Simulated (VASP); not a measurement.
# TiSiIr (P4/mmm) in VASP: further runs

TiSiIr is run at these levels: PBE; tasks: single point.

Everything below comes from runs of VASP 6.6.1. Logs are shortened: lines on timing, memory, paths and dates and some standing lists are left out, and cuts for length are marked.

### Step 1. The cell of the first run

It takes space group P4/mmm (No. 123, tetragonal). The conventional cell has a = 3.598 Å, b = 3.598 Å, c = 4.568 Å, α = 90.00°, β = 90.00°, γ = 90.00°. Ti (site symmetry 4/mmm) has 4 Ir at 2.54 Å and 8 Si at 3.42 Å and 4 Ti at 3.60 Å within 3.6 Å. Within 3.0 Å of Si (site symmetry 4/mmm) lie 2 Ir at 2.28 Å. Ir (site symmetry 4/mmm) has 2 Si at 2.28 Å and 4 Ti at 2.54 Å within 3.0 Å.

The cell was generated, and may not be a known phase.

### Step 2. Single point, PBE, collinear spin

Contents of INCAR:

```
ALGO     = Normal         # electronic algorithm
EDIFF    = 1E-6           # SCF threshold, eV
ENCUT    = 500            # plane-wave cutoff, eV
GGA      = PE             # functional
GGA_COMPAT= False        
ISIF     = 2              # what is computed and relaxed
ISMEAR   = 0              # smearing method
ISPIN    = 2              # spin polarisation
LASPH    = True           # aspherical terms in the spheres
LCHARG   = True           # write CHGCAR
LELF     = True           # ELF
LMAXMIX  = 4              # l up to which the mixer works
LORBIT   = 11             # projections on sites
LREAL    = False          # projectors in reciprocal space
LVHAR    = True         
LWAVE    = False          # write WAVECAR
MAGMOM   = 1 0 1          # initial moments
NBANDS   = 24             # bands
NELM     = 200            # most SCF steps
PREC     = Accurate       # precision mode
SIGMA    = 0.1            # smearing width, eV
```

Contents of KPOINTS:

```
k-points
0
Gamma
  6 6 4
```

Contents of POSCAR:

```
TiSiIr
1.0
    3.5984607820      0.0000000000      0.0000000000
    0.0000000000      3.5984607820      0.0000000000
    0.0000000000      0.0000000000      4.5676868694
Ti Si Ir
1 1 1
Direct
    0.5000000000      0.5000000000      0.0000000000
    0.0000000000      0.0000000000      0.5000000000
    0.0000000000      0.0000000000      0.0000000000
```

Potentials or basis: VASP PAW PBE potentials, release 64 (Ti_sv, Si, Ir).

The run is started by

```bash
$ cat potpaw_PBE.64/Ti_sv/POTCAR potpaw_PBE.64/Si/POTCAR potpaw_PBE.64/Ir/POTCAR > POTCAR
$ mpirun -np 1 vasp_std > vasp.out
```

OUTCAR:

```text
EDIFF = 1E-6
   ENCUT = 500
   GGA = PE
   ISIF = 2
   ISMEAR = 0
   ISPIN = 2
   LASPH = True
   LORBIT = 11
   LREAL = False
   NELM = 200
   PREC = Accurate

 ion  position               nearest neighbor table
   1  0.500  0.500  0.000-   3 2.54   3 2.54   3 2.54   3 2.54
   2  0.000  0.000  0.500-   3 2.28   3 2.28
   3  0.000  0.000  0.000-   2 2.28   2 2.28   1 2.54   1 2.54   1 2.54   1 2.54

  LATTYP: Found a simple tetragonal cell.
 ALAT       =     3.5984607820
 C/A-ratio  =     1.2693446299

  Lattice vectors:

 A1 = (   3.5984607820,   0.0000000000,   0.0000000000)
 A2 = (   0.0000000000,   3.5984607820,   0.0000000000)
 A3 = (   0.0000000000,   0.0000000000,   4.5676868694)

Analysis of symmetry for initial positions (statically):
=====================================================================
 Subroutine PRICEL returns:
 Original cell was already a primitive cell.

 Routine SETGRP: Setting up the symmetry group for a
 simple tetragonal supercell.

 Subroutine GETGRP returns: Found 16 space group operations
 (whereof 16 operations were pure point group operations)
 out of a pool of 16 trial point group operations.

The static configuration has the point symmetry D_4h.

Analysis of symmetry for dynamics (positions and initial velocities):
=====================================================================
 Subroutine PRICEL returns:
 Original cell was already a primitive cell.

 Routine SETGRP: Setting up the symmetry group for a
 simple tetragonal supercell.

 Subroutine GETGRP returns: Found 16 space group operations
 (whereof 16 operations were pure point group operations)
 out of a pool of 16 trial point group operations.

The dynamic configuration has the point symmetry D_4h.

Analysis of structural, dynamic, and magnetic symmetry:
=====================================================================
 Subroutine PRICEL returns:
 Original cell was already a primitive cell.

 Routine SETGRP: Setting up the symmetry group for a
 simple tetragonal supercell.

 Subroutine GETGRP returns: Found 16 space group operations
 (whereof 16 operations were pure point group operations)
 out of a pool of 16 trial point group operations.

The overall configuration has the point symmetry D_4h.

 Subroutine INISYM returns: Found 16 space group operations
 (whereof 16 operations are pure point group operations),
 and found     1 'primitive' translations

----------------------------------------------------------------------------------------

                                     Primitive cell

  volume of cell :      59.1466

  direct lattice vectors                    reciprocal lattice vectors
     3.598460782  0.000000000  0.000000000     0.277896595  0.000000000  0.000000000
     0.000000000  3.598460782  0.000000000     0.000000000  0.277896595  0.000000000
     0.000000000  0.000000000  4.567686869     0.000000000  0.000000000  0.218929193

  length of vectors
     3.598460782  3.598460782  4.567686869     0.277896595  0.277896595  0.218929193

  position of ions in fractional coordinates (direct lattice)
     0.500000000  0.500000000  0.000000000
     0.000000000  0.000000000  0.500000000
     0.000000000  0.000000000  0.000000000

  ion indices of the primitive-cell ions
   primitive index   ion index
                 1           1
                 2           2
                 3           3

----------------------------------------------------------------------------------------

 KPOINTS: k-points

Automatic generation of k-mesh.
 Grid dimensions read from file:
 generate k-points for:    6    6    4

 Generating k-lattice:

  Cartesian coordinates                     Fractional coordinates (reciprocal lattice)
     0.046316099  0.000000000  0.000000000     0.166666667  0.000000000  0.000000000
     0.000000000  0.046316099  0.000000000     0.000000000  0.166666667  0.000000000
     0.000000000  0.000000000  0.054732298     0.000000000  0.000000000  0.250000000

  Length of vectors
     0.046316099  0.046316099  0.054732298

  Shift w.r.t. Gamma in fractional coordinates (k-lattice)
     0.000000000  0.000000000  0.000000000

 Subroutine IBZKPT returns following result:
 ===========================================

 Found     30 irreducible k-points:

 Following reciprocal coordinates:
            Coordinates               Weight
  0.000000  0.000000  0.000000      1.000000
  0.166667  0.000000  0.000000      4.000000
  0.333333  0.000000  0.000000      4.000000
  0.500000  0.000000  0.000000      2.000000
  0.166667  0.166667  0.000000      4.000000
  0.333333  0.166667  0.000000      8.000000
[... 16 lines left out ...]
  0.333333  0.000000  0.500000      4.000000
  0.500000  0.000000  0.500000      2.000000
 [... further k-points ...]
   k-points           NKPTS =     30   k-points in BZ     NKDIM =     30   number of bands    NBANDS=     24
   number of dos      NEDOS =    301   number of ions     NIONS =      3
   total plane-waves  NPLWV =  28224
   dimension x,y,z NGX =    28 NGY =   28 NGZ =   36
   dimension x,y,z NGXF=    56 NGYF=   56 NGZF=   72
   ions per type =               1   1   1
   NGX,Y,Z   is equivalent  to a cutoff of  12.94, 12.94, 13.10 a.u.
   NGXF,Y,Z  is equivalent  to a cutoff of  25.87, 25.87, 26.21 a.u.
 SYSTEM =  unknown system
   PREC   = accura    normal or accurate (medium, high low for compatibility)
   ISTART =      0    job   : 0-new  1-cont  2-samecut
   ICHARG =      2    charge: 1-file 2-atom 10-const
   ISPIN  =      2    spin polarized calculation?
   LNONCOLLINEAR =      F non collinear calculations
   LSORBIT =      F    spin-orbit coupling
   LASPH  =      T    aspherical Exc in radial PAW
   ENCUT  =  500.0 eV  36.75 Ry    6.06 a.u.   6.56  6.56  8.33*2*pi/ulx,y,z
   NELM   =    200;   NELMIN=  2; NELMDL= -5     # of ELM steps
   EDIFF  = 0.1E-05   stopping-criterion for ELM
   LREAL  =      F    real-space projection
   EDIFFG = 0.1E-04   stopping-criterion for IOM
   NSW    =      0    number of steps for IOM
   IBRION =     -1    ionic relax: 0-MD 1-quasi-New 2-CG
   NFREE  =      0    steps in history (QN), initial steepest desc. (CG)
   ISIF   =      2    stress and relaxation
   ISYM   =      2    0-nonsym 1-usesym 2-fastsym
   POTIM  = 0.5000    time-step for ionic-motion
   TEBEG  =    0.0;   TEEND  =   0.0 temperature during run
   PSTRESS=    0.0 pullay stress
   NELECT =      25.0000    total number of electrons
   NUPDOWN=      -1.0000    fix difference up-down
   EMIN   =  10.00;   EMAX   =-10.00  energy-range for DOS
   EFERMI =   0.00;   METHOD = LEGACY
   ISMEAR =     0;   SIGMA  =   0.10  broadening in eV -4-tet -1-fermi 0-gaus
   EFERMI_NEDOS =   21; number of points for ismear=-14 and -15
   IALGO  =     38    algorithm
   IMIX   =      4    mixing-type and parameters
     AMIX     =   0.40;   BMIX     =  1.00
     AMIX_MAG =   1.60;   BMIX_MAG =  1.00
  volume/ion in A,a.u.               =      19.72       133.05
  Fermi-wavevector in a.u.,A,eV,Ry     =   1.228603  2.321723 20.537520  1.509465
  Thomas-Fermi vector in A             =   2.363522
   LORBIT       =     11    0 simple, 1 ext, 2 COOP (PROOUT), +10 PAW based schemes
   GGA     = PE    functional components
   LHFCALC =     F    Hartree Fock is set to
   AEXX    =    0.0000 exact exchange contribution
   IVDW    =     0    specifies the selected vdW correction
   LEPSILON=     F    determine dielectric tensor
   LRPA    =     F    only Hartree local field effects (RPA)
 spin polarized calculation
 Gauss-broadening in eV      SIGMA  =   0.10
  energy-cutoff  :      500.00
  volume of cell :       59.15
 maximum number of plane-waves:      1524
 NGX is ok and might be reduce to    28
   NGX = 13   NGY = 13   NGZ = 17

 number of electron      25.0000007 magnetization       0.3709474

 Free energy of the ion-electron system (eV)
  ---------------------------------------------------
  ext. energy  EPLUGINS =         0.00000000
  ---------------------------------------------------
  free energy    TOTEN  =       -22.15279014 eV

  energy without entropy =      -22.14407421  energy(sigma->0) =      -22.14843218

 E-fermi :   6.7078     XC(G=0): -10.6800

 val. band max:        6.6702267464   @ k =   0.5000   0.3333   0.2500
 cond. band min:       6.7375080141   @ k =   0.5000   0.0000   0.5000
 fundamental gap:      0.0672812677
 Fermi energy:         6.7078263392

 spin component 1

 k-point     1 :       0.0000    0.0000    0.0000
  band No.  band energies     occupation
      1     -51.1627      1.00000
      2     -27.5871      1.00000
      3     -27.2864      1.00000
      4     -27.2864      1.00000
      5      -3.4786      1.00000
      6       1.0978      1.00000
[... 16 lines left out ...]
     23      16.5834      0.00000
     24      16.5834      0.00000
[... 598 lines left out ...]
      2     -27.5868      1.00000
      3     -27.3498      1.00000
      4     -27.3078      1.00000
      5      -0.6286      1.00000
      6       0.7070      1.00000
[... 16 lines left out ...]
     23      16.1646      0.00000
     24      17.8977      0.00000

 [... further k-points ...]

 spin component 2

 k-point     1 :       0.0000    0.0000    0.0000
  band No.  band energies     occupation
      1     -50.8703      1.00000
      2     -27.2026      1.00000
      3     -27.0408      1.00000
      4     -27.0408      1.00000
      5      -3.4674      1.00000
      6       1.1775      1.00000
[... 16 lines left out ...]
     23      16.6618      0.00000
     24      16.6618      0.00000
[... 598 lines left out ...]
      2     -27.2023      1.00000
      3     -27.1050      1.00000
      4     -27.0624      1.00000
      5      -0.6367      1.00000
      6       0.7068      1.00000
[... 16 lines left out ...]
     23      16.2187      0.00000
     24      17.9087      0.00000

 [... further k-points ...]

------------------------ aborting loop because EDIFF is reached ----------------------------------------

  FORCE on cell =-STRESS in cart. coord.  units (eV):
  Direction    XX          YY          ZZ          XY          YZ          ZX
  --------------------------------------------------------------------------------------
  -------------------------------------------------------------------------------------
  Total        0.1028694      0.1028694      0.1661652      0.0000000     -0.0000000      0.0000000
  in kB        2.7865507      2.7865507      4.5011213      0.0000000     -0.0000000      0.0000000
  external PRESSURE =       3.3580742 kB  Pullay stress =       0.0000000 kB

 VOLUME and BASIS-vectors are now :
 -----------------------------------------------------------------------------
  energy-cutoff  :      500.00
  volume of cell :       59.15
      direct lattice vectors                 reciprocal lattice vectors
     3.598460782  0.000000000  0.000000000     0.277896595  0.000000000  0.000000000
     0.000000000  3.598460782  0.000000000     0.000000000  0.277896595  0.000000000
     0.000000000  0.000000000  4.567686869     0.000000000  0.000000000  0.218929193

 POSITION                                       TOTAL-FORCE (eV/Angst)
 -----------------------------------------------------------------------------------
      1.79923      1.79923      0.00000         0.000000      0.000000      0.000000
      0.00000      0.00000      2.28384         0.000000      0.000000      0.000000
      0.00000      0.00000      0.00000         0.000000      0.000000      0.000000
 -----------------------------------------------------------------------------------
    total drift:                                0.000000      0.000000     -0.000000

  FREE ENERGIE OF THE ION-ELECTRON SYSTEM (eV)
  ---------------------------------------------------
  free  energy   TOTEN  =       -22.1527901416 eV

  energy  without entropy=      -22.1440742106  energy(sigma->0) =      -22.14843218

 total charge

# of ion       s       p       d       tot
------------------------------------------
    1        2.215   6.110   1.855  10.180
    2        0.815   0.774   0.000   1.589
    3        0.822   0.662   7.257   8.741
--------------------------------------------------
tot          3.853   7.546   9.111  20.510

 magnetization (x)

# of ion       s       p       d       tot
------------------------------------------
    1        0.005   0.005   0.297   0.307
    2       -0.000  -0.008   0.000  -0.008
    3       -0.004   0.021  -0.023  -0.005
--------------------------------------------------
tot          0.001   0.018   0.274   0.293
```

It took 98 s on 1 thread of Intel Xeon 8481C, shared host; peak memory 0.24 GiB.

What came out:

- Free energy: -22.1528 eV
- Pressure: 0.3 GPa
- Net moment: 0.37 μB per cell
- Site moments: Ti +0.31; Si -0.01; Ir -0.01 μB
- Valence electrons inside the program's atomic spheres: Ti 10.18; Si 1.59; Ir 8.74

Stress tensor (GPa, compression positive):
```
0.28 0.00 0.00
0.00 0.28 0.00
0.00 0.00 0.45
```

Caveat: a moment this small can come from the mesh or the smearing; spin-orbit coupling is left out, which moves the levels of the heavy elements.

### Step 3. Single point, PBE, collinear spin

INCAR is that of step 2.

KPOINTS is that of step 2.

Contents of POSCAR:

```
TiSiIr
1.0
    3.5984607929      0.0000000000      0.0000000000
    0.0000000000      3.5984607929      0.0000000000
    0.0000000000      0.0000000000      4.5676868647
Ti Si Ir
1 1 1
Direct
    0.5000000000      0.5000000000      0.0000000000
    0.0000000000      0.0000000000      0.5000000000
    0.0000000000      0.0000000000      0.0000000000
```

Potentials or basis: VASP PAW PBE potentials, release 64 (Ti_sv, Si, Ir).

The run is started by

```bash
$ cat potpaw_PBE.64/Ti_sv/POTCAR potpaw_PBE.64/Si/POTCAR potpaw_PBE.64/Ir/POTCAR > POTCAR
$ mpirun -np 1 vasp_std > vasp.out
```

Run time: 82 s. Hardware: 1 thread of Intel Xeon 8481C, shared host; peak memory 0.23 GiB.

It converged, with:

| Item | Value |
| --- | --- |
| Free energy | -22.1528 eV |
| Pressure | 0.3 GPa |
| Net moment | 0.37 μB per cell |
| Site moments | Ti +0.31; Si -0.01; Ir -0.01 μB |
| Valence electrons inside the program's atomic spheres | Ti 10.18; Si 1.59; Ir 8.74 |

Stress tensor (GPa, compression positive):
```
0.28 0.00 0.00
0.00 0.28 0.00
0.00 0.00 0.45
```

Levels at points of the mesh, in eV from the Fermi level:
Spin up:
| k point | band 9 | band 10 | band 11 | band 12 | band 13 | band 14 | band 15 | band 16 |
| --- | --- | --- | --- | --- | --- | --- | --- | --- |
| (0.00, 0.00, 0.00) | -3.22 | -3.22 | -2.08 | -0.78 | 1.27 | 1.27 | 1.35 | 1.35 |
| (0.50, 0.00, 0.00) | -2.77 | -2.67 | -2.09 | -1.48 | -0.97 | -0.48 | 0.60 | 1.05 |
| (0.50, 0.50, 0.00) | -3.64 | -2.60 | -2.60 | -1.40 | -0.67 | 0.10 | 1.31 | 1.56 |
| (0.00, 0.00, 0.50) | -4.31 | -3.71 | -3.71 | 0.62 | 1.30 | 1.30 | 2.58 | 3.99 |
| (0.50, 0.00, 0.50) | -3.18 | -2.64 | -2.26 | -1.21 | -0.24 | 0.27 | 0.29 | 0.44 |
| (0.50, 0.50, 0.50) | -4.12 | -3.60 | -1.39 | 0.61 | 0.61 | 0.65 | 1.20 | 1.20 |
Spin down:
```
           k point  band 8  band 9  band 10  band 11  band 12  band 13  band 14  band 15  band 16  band 17
(0.00, 0.00, 0.00)   -4.23   -3.21    -3.21    -2.06    -0.46     1.28     1.28     1.49     1.49     2.42
(0.50, 0.00, 0.00)   -3.76   -2.78    -2.66    -2.04    -1.48    -0.62    -0.25     0.76     1.37     2.12
(0.50, 0.50, 0.00)   -4.14   -3.52    -2.59    -2.59    -1.41    -0.17     0.09     1.50     1.69     1.69
(0.00, 0.00, 0.50)   -4.94   -4.22    -3.70    -3.70     1.19     1.44     1.44     2.70     3.98     3.98
(0.50, 0.00, 0.50)   -3.94   -3.20    -2.63    -2.14    -1.21     0.03     0.34     0.59     0.60     0.85
(0.50, 0.50, 0.50)   -5.21   -4.05    -3.46    -1.40     0.66     0.66     1.21     1.21     1.24     1.50
```

Caveat: a moment this small can come from the mesh or the smearing; spin-orbit coupling is left out, which moves the levels of the heavy elements.

### Step 4. Single point, PBE

Contents of INCAR:

```
  ALGO = Normal
  EDIFF = 1E-6
  ENCUT = 500
  GGA = PE
  GGA_COMPAT = F
  ISIF = 2
  ISMEAR = 0
  LASPH = T
  LCHARG = F
  LREAL = F
  LWAVE = F
  NBANDS = 20
  NELM = 120
  PREC = Accurate
  SIGMA = 0.1
```

KPOINTS is that of step 3.

POSCAR is that of step 3.

The run is started by

```bash
$ cat potpaw_PBE.64/Ti_sv/POTCAR potpaw_PBE.64/Si/POTCAR potpaw_PBE.64/Ir/POTCAR > POTCAR
$ mpirun -np 1 vasp_std > vasp.out
```

Wall time 24 s (1 thread of Intel Xeon (Emerald Rapids), shared host); peak memory 0.19 GiB.

It converged, with:

```yaml
Free_energy: -22.1483 eV
Pressure: 0.2 GPa
Band_gap_on_the_k_mesh: zero (an odd number of electrons rules out a gap without spin polarisation)
```

Stress tensor (GPa, compression positive):
```
0.01 0.00 0.00
0.00 0.01 0.00
0.00 0.00 0.65
```

Levels at points of the mesh, in eV from the Fermi level:
```
           k point  band 8  band 9  band 10  band 11  band 12  band 13  band 14  band 15  band 16  band 17
(0.00, 0.00, 0.00)   -4.23   -3.16    -3.16    -2.02    -0.58     1.33     1.33     1.46     1.46     2.32
(0.50, 0.00, 0.00)   -3.71   -2.72    -2.62    -2.02    -1.43    -0.75    -0.32     0.72     1.25     2.11
(0.50, 0.50, 0.00)   -4.12   -3.53    -2.55    -2.55    -1.36    -0.39     0.15     1.45     1.66     1.66
(0.00, 0.00, 0.50)   -4.92   -4.21    -3.65    -3.65     0.93     1.41     1.41     2.69     4.03     4.03
(0.50, 0.00, 0.50)   -3.90   -3.14    -2.58    -2.15    -1.16    -0.06     0.36     0.55     0.56     0.58
(0.50, 0.50, 0.50)   -5.17   -4.04    -3.48    -1.35     0.69     0.69     0.97     1.26     1.26     1.45
```

Caveat: spin-orbit coupling is left out, which moves the levels of the heavy elements.

The gap in the log of VASP goes by the Fermi energy; the results here count the filled bands.